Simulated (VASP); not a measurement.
Here is the system:

```
Ta
1.0
    3.31963     0.00000     0.00000
    0.00000     3.31963     0.00000
    0.00000     0.00000    25.04811
Ta
6
Direct
  0.50000   0.00000   0.33434
  0.00000   0.50000   0.40060
  0.50000   0.00000   0.46687
  0.00000   0.50000   0.53313
  0.50000   0.00000   0.59940
  0.00000   0.50000   0.66566
```

Computed with PBE GGA, VASP's PBE PAW potentials (set 64) (plane waves; VASP). Settings: PREC = Normal, EDIFF = 1E-5, 400 eV cut-off, 8×8×1 Γ-centred mesh, first-order Methfessel-Paxton smearing of 0.10 eV, potentials Ta_pv.

Q: The ions are relaxed. Predict the relaxed structure.

A: 
```
Ta
1.0
    3.31963     0.00000     0.00000
    0.00000     3.31963     0.00000
    0.00000     0.00000    25.04811
Ta
6
Cartesian
  1.65981   0.00000   8.54432
  0.00000   1.65981   9.99805
  1.65981   0.00000  11.64499
  0.00000   1.65981  13.40312
  1.65981   0.00000  15.05006
  0.00000   1.65981  16.50380
```

Q: How much energy does the relaxation gain?

A: The energy (σ→0) changes by -53.1 meV/atom, in 9 ionic steps.

| step | E(σ→0) (eV) | max force (eV/Å) | pressure (GPa) | volume (Å³) |
|---|---|---|---|---|
| 1 | -67.1326 | 1.380 | -3.55 | 276.03 |
| 2 | -67.3798 | 0.627 | -2.54 | 276.03 |
| 3 | -67.4242 | 0.324 | -1.84 | 276.03 |
| 4 | -67.4375 | 0.141 | -1.69 | 276.03 |
| 5 | -67.4382 | 0.163 | -1.64 | 276.03 |
| 6 | -67.4438 | 0.130 | -1.48 | 276.03 |
| 7 | -67.4498 | 0.064 | -1.17 | 276.03 |
| 8 | -67.4482 | 0.092 | -0.57 | 276.03 |
| 9 | -67.4512 | 0.025 | -0.90 | 276.03 |

The cell is a thin slab with vacuum, built from Ta (bcc): (100) face.
